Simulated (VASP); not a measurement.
All values below come from r2SCAN meta-GGA, VASP's PBE PAW potentials (set 64) (plane waves; VASP).

VASP ran on this input.

INCAR:
```
SYSTEM = MnSb
PREC = Accurate
ENCUT = 400
EDIFF = 1E-8
NELM = 100
ALGO = Normal
LREAL = .FALSE.
LASPH = .TRUE.
ISMEAR = 1
SIGMA = 0.1
METAGGA = R2SCAN
LMIXTAU = .TRUE.
LMAXMIX = 4
ISPIN = 2
MAGMOM = 3.8 3.8 -0.2 -0.2
LORBIT = 10
LWAVE = .FALSE.
LCHARG = .FALSE.
IBRION = 1
ISIF = 2
NSW = 30
EDIFFG = -0.001
```

**POSCAR**
```
MnSb
1
    2.0706839046    -3.5865298112    -0.0000000000
    2.0706839046     3.5865298112    -0.0000000000
   -0.0000000000     0.0000000000     5.7370044445
Mn Sb
2 2
Direct
  1.0000000000   0.0000000000   0.5000000000
  1.0000000000   0.0000000000   0.0000000000
  0.3333330000   0.6666670000   0.2500000000
  0.6666670000   0.3333330000   0.7500000000
```

File KPOINTS:
```
Automatic mesh
0
Gamma
8 8 5
0 0 0
```

POTCAR, in this order: Mn_pv Sb (PBE.64 set). Program: vasp_std.

Unless said otherwise, spin-orbit coupling is left out, though it shifts the bands of the heavy elements here.

### Question
Predict the energy per atom (σ→0), cell moment, band gap (on the k-mesh).

### Answer

| Quantity | Value |
|---|---|
| energy per atom (σ→0) | -20.499 eV/atom |
| cell moment | 7.27 μB |
| band gap (on the k-mesh) | none (metal, semimetal or under 0.01 eV) |

OSZICAR:
```
...
DAV:  18    -0.819952373040E+02   -0.14527E-04   -0.20866E-06  3362   0.994E-03    0.170E-03
DAV:  19    -0.819952355413E+02    0.17627E-05   -0.12326E-07  3274   0.249E-03    0.571E-04
DAV:  20    -0.819952362954E+02   -0.75413E-06   -0.12913E-08  2154   0.824E-04    0.214E-04
DAV:  21    -0.819952359834E+02    0.31205E-06   -0.38832E-09  1668   0.436E-04    0.809E-05
DAV:  22    -0.819952360554E+02   -0.72021E-07   -0.69491E-10  1644   0.208E-04    0.432E-05
DAV:  23    -0.819952361268E+02   -0.71408E-07   -0.12425E-10  1638   0.841E-05    0.180E-05
DAV:  24    -0.819952361184E+02    0.83983E-08   -0.32265E-11  1626   0.411E-05
   1 F= -.81995236E+02 E0= -.81995183E+02  d E =-.819952E+02  mag=     7.2659
```

The compound is MnSb in the NiAs type structure. It was relaxed first. The start is the result of an earlier pass.
